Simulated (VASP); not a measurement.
Given:

```yaml
crystal:
  lattice:
    - [5.01179, 0.00000, 0.00000]
    - [0.00000, 3.13023, 0.00000]
    - [0.00000, 0.00000, 31.36269]
  atoms:
    - { symbol: Al, position: [0.02420, 0.00000, 0.72262] }
    - { symbol: Al, position: [0.49179, 0.50000, 0.70485] }
    - { symbol: Al, position: [0.00162, 0.50000, 0.64313] }
    - { symbol: Al, position: [0.49735, 0.00000, 0.61604] }
    - { symbol: Al, position: [0.00094, 0.00000, 0.55743] }
    - { symbol: Al, position: [0.50030, 0.50000, 0.52912] }
    - { symbol: Al, position: [0.00030, 0.50000, 0.47088] }
    - { symbol: Al, position: [0.50094, 0.00000, 0.44257] }
    - { symbol: Al, position: [0.99735, 0.00000, 0.38396] }
    - { symbol: Al, position: [0.50162, 0.50000, 0.35687] }
    - { symbol: Al, position: [0.99179, 0.50000, 0.29515] }
    - { symbol: Al, position: [0.52420, 0.00000, 0.27738] }
    - { symbol: N, position: [0.37560, 0.00000, 0.72964] }
    - { symbol: N, position: [0.87388, 0.50000, 0.70238] }
    - { symbol: N, position: [0.38113, 0.50000, 0.64439] }
    - { symbol: N, position: [0.88057, 0.00000, 0.61537] }
    - { symbol: N, position: [0.38220, 0.00000, 0.55788] }
    - { symbol: N, position: [0.88241, 0.50000, 0.52871] }
    - { symbol: N, position: [0.38241, 0.50000, 0.47129] }
    - { symbol: N, position: [0.88220, 0.00000, 0.44212] }
    - { symbol: N, position: [0.38057, 0.00000, 0.38463] }
    - { symbol: N, position: [0.88113, 0.50000, 0.35561] }
    - { symbol: N, position: [0.37388, 0.50000, 0.29762] }
    - { symbol: N, position: [0.87560, 0.00000, 0.27036] }
```

Method: PBE GGA, VASP's PBE PAW potentials (set 64) (plane waves; VASP 6.6.1). Numerical set-up: PREC = Normal, LREAL = Auto, 450 eV cut-off, 4×6×1 Γ-centred mesh, Gaussian smearing of 0.050 eV, potentials Al N.

Problem. Predict the energy per atom (σ→0).

Solution. 
```json
{
 "energy per atom (σ→0)": "-701.7 kJ/mol-atom"
}
```

The cell is a thin slab with vacuum, built from AlN (wurtzite): (100) face.
